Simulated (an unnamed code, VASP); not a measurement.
**Cross-check of W16O (O/W(110)) between VASP and the unnamed code**

Aim: how closely do two programs agree when they are given the same cell, functional and k mesh? Of the first pair: The structure shown is the start of the unnamed-code relaxation below; VASP solves that cell, so the two are compared at the walk's first step.

Program: the unnamed code. Level of theory: plane waves, with VASP 6.6.1 beside it; PBE with D3(BJ). Results are calculated unless marked as measured.

## 1. Set-up

The cell holds 17 atoms: 16 W and 1 O. Cell: a = 5.473 Å, b = 5.473 Å, c = 26.354 Å, α = 90.0°, β = 90.0°, γ = 70.5°. Vacuum lies along c.

## 2. The unnamed code: relaxation, PBE with D3(BJ)

The unnamed code runs on its default PAW (the set named soft_2) files.

The two programs are compared at the cell with which this relaxation starts, whose forces are those of its first step.

Contents of input.yaml:

```yaml
crystal:
  lattice:
    - [4.468914857, -3.16, 0.0]
    - [4.468914857, 3.16, 0.0]
    - [0.0, 0.0, 26.3538566803]
  atoms:
    - { symbol: W, position: [0.0, 0.0, 0.3415059932] }
    - { symbol: W, position: [0.25, 0.25, 0.4262927269] }
    - { symbol: W, position: [0.0, 0.0, 0.5114464376] }
    - { symbol: W, position: [0.25, 0.25, 0.5939903406] }
    - { symbol: W, position: [0.0, 0.5, 0.3415059932] }
    - { symbol: W, position: [0.25, 0.75, 0.4262927269] }
    - { symbol: W, position: [0.0, 0.5, 0.5114464376] }
    - { symbol: W, position: [0.25, 0.75, 0.5939903406] }
    - { symbol: W, position: [0.5, 0.0, 0.3415059932] }
    - { symbol: W, position: [0.75, 0.25, 0.4262927269] }
    - { symbol: W, position: [0.5, 0.0, 0.5114464376] }
    - { symbol: W, position: [0.75, 0.25, 0.5939903406] }
    - { symbol: W, position: [0.5, 0.5, 0.3415059932] }
    - { symbol: W, position: [0.75, 0.75, 0.4262927269] }
    - { symbol: W, position: [0.5, 0.5, 0.5114464376] }
    - { symbol: W, position: [0.75, 0.75, 0.5939903406] }
    - { symbol: O, position: [0.42, 0.42, 0.6584940068] }
kpoints:
  mp_grid: { grid: [6, 6, 1] }
hamiltonian:
  xc: pbe
  dispersion: d3bj
scf:
  occupations: { method: fermi_dirac, width: 0.1 }
  convergence: { dr2_threshold: 1.0e-08 }
efield:
  axis: 3
  dipole_correction: true
  ramp_position: 0.97
  ramp_width: 0.06
relax:
  f_tol: 0.02
  max_steps: 60
  constraints: [{ sites: [0, 1, 4, 5, 8, 9, 12, 13] }]
output:
  bader: true
  dos: { projected: true, e_range: [-8, 4] }
  write_potential: true
  write_density: true
  volumetric_format: npy
  elf: true
```

The run is started by

```console
dft run input.yaml --threads 4 --pin off --max-ram 12288MiB --backend cpu --events-out ev --progress --plain --runs-dir out
```

Numbers of over 12 decimals in the logs are rounded to 6 here.

Output:

```text
Engine: dft, aarch64-unknown-linux-gnu
Pseudopotentials: kind: paw
Pseudopotential: W, paw, valence charge 14, recommended cutoff 420 eV (normal), W.paw
Pseudopotential: O, paw, valence charge 6, recommended cutoff 420 eV (normal), O.paw
Functional definition: PBE
  parameter kappa = 0.804
  parameter beta = 0.066725
  exchange = pbe_x(kappa = kappa, mu = beta*pi^2/3)
  correlation = pbe_c(beta = beta)
Crystal: 17 atoms, lattice volume = 744.326 Å³
Basis set: ecut = 420 eV, 14529 PW (Γ), exchange–correlation on 80×80×360 points (8 copies of the dense FFT grid, shifted against one another)
Bands: 138, of which v1, the nominal top of the filled ones, is band 115 counted from 1 (114 counted from 0)
Symmetry: 2 space group operations
Space group: Cm (ITA 8), of the structure as read, at distance tolerance 9.1e-5 Å
k-points: 13 of 36 (time reversal used)
Non-local potential: W, projectors of the file, l = 0: 3, l = 1: 2, l = 2: 2, l = 3: 1
Non-local potential: O, projectors of the file, l = 0: 2, l = 1: 2, l = 2: 1
PAW form: soft (Blöchl's): semilocal exchange-correlation on the pseudo side does not see the compensation charge
PAW one-centre angular grid: W, 590 points (default); XC on 64 Gauss nodes
PAW one-centre angular grid: O, 110 points (default); XC on 64 Gauss nodes
Initial density: superposition of atomic densities (neutral atoms: chi_scale 0, normalization atom), corrected by the library's trained network
Initial wavefunctions: pseudopotential atomic-orbital guess
Functional: x = pbe(κ = 0.804, μ = 0.219515), c = pbe(β = 0.066725)
SCF iter   1: F=—  HF=-166722.001503 eV  |F-HF|=—  |Δ(HF+E_count)|=         —  Δρ=9.25e-3  dr2=7.55e0  ethr=1.77e-3  p=-0.141 e·Å  D=-3.44e-2 V/Å  ΔV_dip=0.91 eV  dr2_dipole=6.21e-3  V_vac-E_F(+/−)=5.93/5.03 eV  ⟨swp⟩=9.4  Hψ=8959  notcnv=0
efield: sawtooth ramp at fractional position 0.9700 (set: `efield.ramp_position`, or a place that a band, a saddle search or an elastic batch's reference lends), width 0.0600; the density the first Hamiltonian is built on has a dipole p = -0.141 e·Å; the dipole correction subtracts the counter field D = -3.44e-2 V/Å, which shifts the + side's vacuum level by +0.91 eV against the − side's; the planar-averaged density in the ramp window peaks in size at 1.2e-5 e/Å³
preconditioner: auto → LDOS  [metal: Δε(μ)=0.024 eV  Ē_g=4.944 eV  σ=0.100 eV  W_gap=0.06  n_scr=126 (ndim 8)  ℏωp=13.7 eV  f_vac=0.584  D(μ)=11.74/eV (n_scr^D=64)  β→1.0]
SCF iter   2: F=—  HF=-166721.704525 eV  |F-HF|=—  |Δ(HF+E_count)|=   2.97e-1  Δρ=4.34e-3  dr2=9.74e-1  ethr=1.77e-3  p=-0.132 e·Å  D=-3.22e-2 V/Å  ΔV_dip=0.85 eV  dr2_dipole=3.28e-3  V_vac-E_F(+/−)=5.76/4.91 eV  ⟨swp⟩=3.4  Hψ=2511  notcnv=0
SCF iter   3: F=—  HF=-166721.654424 eV  |F-HF|=—  |Δ(HF+E_count)|=   5.01e-2  Δρ=7.42e-4  dr2=1.07e-2  ethr=4.23e-4  p=-0.134 e·Å  D=-3.26e-2 V/Å  ΔV_dip=0.86 eV  dr2_dipole=9.63e-5  V_vac-E_F(+/−)=5.77/4.91 eV  ⟨swp⟩=2.7  Hψ=2279  notcnv=0
SCF iter   4: F=—  HF=-166721.656035 eV  |F-HF|=—  |Δ(HF+E_count)|=   1.61e-3  Δρ=2.64e-4  dr2=1.22e-3  ethr=4.63e-6  p=-0.132 e·Å  D=-3.22e-2 V/Å  ΔV_dip=0.85 eV  dr2_dipole=2.72e-6  V_vac-E_F(+/−)=5.77/4.92 eV  ⟨swp⟩=3.3  Hψ=3339  notcnv=0
SCF iter   5: F=—  HF=-166721.656147 eV  |F-HF|=—  |Δ(HF+E_count)|=   1.12e-4  Δρ=1.02e-4  dr2=1.17e-4  ethr=5.31e-7  p=-0.131 e·Å  D=-3.19e-2 V/Å  ΔV_dip=0.84 eV  dr2_dipole=1.58e-6  V_vac-E_F(+/−)=5.76/4.92 eV  ⟨swp⟩=2.3  Hψ=2479  notcnv=0
SCF iter   6: F=—  HF=-166721.656195 eV  |F-HF|=—  |Δ(HF+E_count)|=   4.84e-5  Δρ=4.55e-5  dr2=4.16e-5  ethr=5.10e-8  p=-0.130 e·Å  D=-3.16e-2 V/Å  ΔV_dip=0.83 eV  dr2_dipole=2.47e-10  V_vac-E_F(+/−)=5.76/4.92 eV  ⟨swp⟩=3.2  Hψ=3379  notcnv=0
SCF iter   7: F=—  HF=-166721.656110 eV  |F-HF|=—  |Δ(HF+E_count)|=   8.59e-5  Δρ=1.27e-5  dr2=3.00e-6  ethr=1.81e-8  p=-0.130 e·Å  D=-3.15e-2 V/Å  ΔV_dip=0.83 eV  dr2_dipole=3.56e-8  V_vac-E_F(+/−)=5.75/4.92 eV  ⟨swp⟩=2.0  Hψ=2407  notcnv=0
SCF iter   8: F=—  HF=-166721.656301 eV  |F-HF|=—  |Δ(HF+E_count)|=   1.91e-4  Δρ=5.39e-6  dr2=6.06e-7  ethr=1.30e-9  p=-0.130 e·Å  D=-3.15e-2 V/Å  ΔV_dip=0.83 eV  dr2_dipole=3.61e-9  V_vac-E_F(+/−)=5.75/4.92 eV  ⟨swp⟩=3.8  Hψ=4018  notcnv=0
SCF iter   9: F=—  HF=-166721.656301 eV  |F-HF|=—  |Δ(HF+E_count)|=   3.14e-7  Δρ=1.75e-6  dr2=5.08e-8  ethr=2.63e-10  p=-0.129 e·Å  D=-3.15e-2 V/Å  ΔV_dip=0.83 eV  dr2_dipole=8.93e-10  V_vac-E_F(+/−)=5.75/4.92 eV  ⟨swp⟩=2.7  Hψ=3066  notcnv=0
SCF iter  10: F=-166721.656301 eV  HF=-166721.656301 eV  |F-HF|=1.71e-8  |Δ(HF+E_count)|=   3.58e-8  Δρ=5.86e-7  dr2=5.82e-9  ethr=4.35e-12  p=-0.129 e·Å  D=-3.15e-2 V/Å  ΔV_dip=0.83 eV  dr2_dipole=1.19e-10  V_vac-E_F(+/−)=5.75/4.92 eV  ⟨swp⟩=12.7  Hψ=14373  notcnv=0
SCF 1 converged in 10 iterations: F = -166721.656301 eV  dr2 = 5.82e-9
[...]
E_vefield    = 0.842814  (∫n·V_field dr)
  E_ewald      = 137316.082790
  E_disp       = -8.137966  (pairwise vdW)
  E_smearing   = -0.375880  (= −TS)
  E_closure    = -0.000000  (closes the sum)
  Σ components = -166723.073908   (vs F -166723.073908, Δ=0.00e0)
--- Forces (eV/Å), atoms counted from 1 ---
  atom   1  W     -0.00282628    -0.00000000     0.53260550
  atom   2  W      0.16701464    -0.00000000    -0.57066164
  atom   3  W      0.00117521     0.00000000     0.00306557
  atom   4  W     -0.00287211     0.00000000    -0.00119615
  atom   5  W     -0.02014711    -0.00065475     0.53667184
  atom   6  W     -0.02115768     0.04255010    -0.41970961
  atom   7  W     -0.00182268    -0.00060263     0.00192245
  atom   8  W      0.00071745    -0.00048152    -0.00503501
  atom   9  W     -0.02014711     0.00065475     0.53667184
  atom  10  W     -0.02115768    -0.04255010    -0.41970961
  atom  11  W     -0.00182268     0.00060263     0.00192245
  atom  12  W      0.00071745     0.00048152    -0.00503501
  atom  13  W      0.02157396     0.00000000     0.38652875
  atom  14  W     -0.10627350    -0.00000000    -0.58705204
  atom  15  W      0.00030588     0.00000000     0.00309514
  atom  16  W      0.00347742     0.00000000    -0.00309698
  atom  17  O      0.00323048    -0.00000000     0.00900994
  max |Σ_I F_I| component: 1.43e-5 eV/Å
--- Band table (eV; the first three rows and the last of 13) ---
  k-point 0: bands = [... 111 lower, 5.3461, 5.3475, 5.4542, 5.4849, 5.5048, 5.5649, 5.8257, 6.0261, ... 19 higher]
  k-point 1: bands = [... 111 lower, 4.7642, 4.8697, 4.9875, 5.0332, 5.2836, 5.7793, 5.8473, 5.9143, ... 19 higher]
  k-point 2: bands = [... 111 lower, 3.9092, 4.1941, 4.5142, 4.7631, 4.9109, 5.0175, 5.2671, 5.4659, ... 19 higher]
  k-point 12: bands = [... 111 lower, 3.8821, 3.9048, 4.0299, 4.1281, 4.2129, 4.3003, 4.3280, 4.4703, ... 19 higher]
--- Relaxed structure (7 steps of the walk, 7 accepted, 0 SCFs on fresh bases) ---
  F+E_penalty+E_count = -166723.07390760 eV   max|allowed force component| = 9.010e-3 eV/Å
  atoms:
    - { symbol: W, position: [0.0, 0.0, 0.341506] }
    - { symbol: W, position: [0.25, 0.25, 0.426293] }
    - { symbol: W, position: [0.00212467, 0.00212467, 0.510357] }
    - { symbol: W, position: [0.244767, 0.244767, 0.594915] }
    - { symbol: W, position: [-5.551115123125783e-17, 0.5, 0.341506] }
    - { symbol: W, position: [0.250000, 0.75, 0.426293] }
    - { symbol: W, position: [0.00152364, 0.499995, 0.511916] }
    - { symbol: W, position: [0.251914, 0.753644, 0.596380] }
    - { symbol: W, position: [0.5, -5.551115123125783e-17, 0.341506] }
    - { symbol: W, position: [0.75, 0.250000, 0.426293] }
    - { symbol: W, position: [0.499995, 0.00152364, 0.511916] }
    - { symbol: W, position: [0.753644, 0.251914, 0.596380] }
    - { symbol: W, position: [0.5, 0.5, 0.341506] }
    - { symbol: W, position: [0.75, 0.75, 0.426293] }
    - { symbol: W, position: [0.500689, 0.500689, 0.511750] }
    - { symbol: W, position: [0.763023, 0.763023, 0.592050] }
    - { symbol: O, position: [0.437183, 0.437183, 0.640850] }
--- Bader charges: 17 sites ---
  site symbol  charge [e]  shift [e]
     0      W     -0.0564     0.0000
     1      W      0.0670     0.0000
     2      W      0.0373     0.0000
     3      W      0.2474     0.0002
     4      W     -0.0546     0.0000
     5      W      0.0519     0.0000
     6      W      0.0810     0.0000
     7      W      0.3258     0.0000
     8      W     -0.0546     0.0000
     9      W      0.0519     0.0000
    10      W      0.0810     0.0000
    11      W      0.3258     0.0000
    12      W     -0.0631     0.0000
    13      W      0.0571     0.0000
    14      W      0.0446     0.0000
    15      W     -0.0150     0.0000
    16      O     -1.1272     0.0003
  estimated error of the sums over rays = 8.9e-4 e
```

Run time: 6.6 min. Hardware: 4 threads of Arm Neoverse V1, shared host; peak memory 2.8 GiB.

The column dr2 measures how far the density is from self-consistency, as an energy; F and HF (Harris–Foulkes) agree once it is small.

[end of part 1 of 3]

[Lines on the potential files, build, host, timing and source positions are cut from VASP's logs without a mark.]

[Logs are printed without paths, hosts, clocks, repeated set-up lines and the standing remarks that a program may print on its own settings, such as how far it seeks lower states.]

[Hosts, paths, dates, database ids (printed as entryN), source tags and the programs' standing remarks are cut or masked in the printed files.]

[VASP runs that did not converge can be left out without a line of their own.]
